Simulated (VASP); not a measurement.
All values below come from optB88-vdW, VASP's PBE PAW potentials (set 64) (plane waves; VASP 6.6.1).

The input files of a VASP run:

INCAR:
```
! general
SYSTEM   = EuO
PREC     = Accurate
ENCUT    = 520   ! plane-wave cut-off (eV)
LREAL    = F
LASPH    = T   ! aspherical one-centre terms

! electronic loop
EDIFF    = 1E-7
NELM     = 100   ! most electronic steps
ALGO     = Normal
LMAXMIX  = 6

! smearing
ISMEAR   = 0   ! Gaussian
SIGMA    = 0.05   ! width (eV)

! functional
GGA      = BO
LUSE_VDW = T
AGGAC    = 0.0
PARAM1   = 0.1833333333
PARAM2   = 0.22

! ions
ISIF     = 2   ! forces and stress, cell fixed

! output
LWAVE    = F
LCHARG   = F
```

**KPOINTS**
```
Automatic mesh
0
Gamma
9 9 9
0 0 0
```

POSCAR:
```
EuO
4.9560610
  0.0000000000   0.5000000087   0.5000000087
  0.5000000087   0.0000000000   0.5000000087
  0.5000000087   0.5000000087   0.0000000000
Eu O
1 1
Cart
  0.0000000000   0.0000000000   0.0000000000
  0.5000000087   0.5000000087   0.5000000087
```

POTCAR, in this order: Eu_2 O (PBE.64 set). Program: vasp_std.

The 4f electrons are frozen in the core of the lanthanide potential, so 4f levels, which can set the real gap, and their magnetism are missing.

Q: Predict the energy per atom (σ→0).

A: 
energy per atom (σ→0): -4.764 eV/atom

**OSZICAR**
```
...
DAV:   7    -0.952838498902E+01    0.10135E+00   -0.57913E-01  1163   0.729E+00    0.103E+01
DAV:   8    -0.952887607531E+01   -0.49109E-03   -0.95742E-02  1182   0.402E+00    0.561E-01
DAV:   9    -0.952853930222E+01    0.33677E-03   -0.22489E-03   994   0.462E-01    0.150E-01
DAV:  10    -0.952881063685E+01   -0.27133E-03   -0.59963E-04  1141   0.297E-01    0.940E-02
DAV:  11    -0.952880765136E+01    0.29855E-05   -0.41907E-05  1205   0.719E-02    0.238E-02
DAV:  12    -0.952881021543E+01   -0.25641E-05   -0.35494E-06   845   0.187E-02    0.131E-03
DAV:  13    -0.952881030552E+01   -0.90094E-07   -0.10705E-07   957   0.421E-03
   1 F= -.95288103E+01 E0= -.95288103E+01  d E =-.512719E-12
```

The compound is EuO in the rock salt structure. It was relaxed first at this level, which changed the volume by -10 % from a start close to the measured cell. So this model, with the 4f shell frozen, makes the crystal much too small.
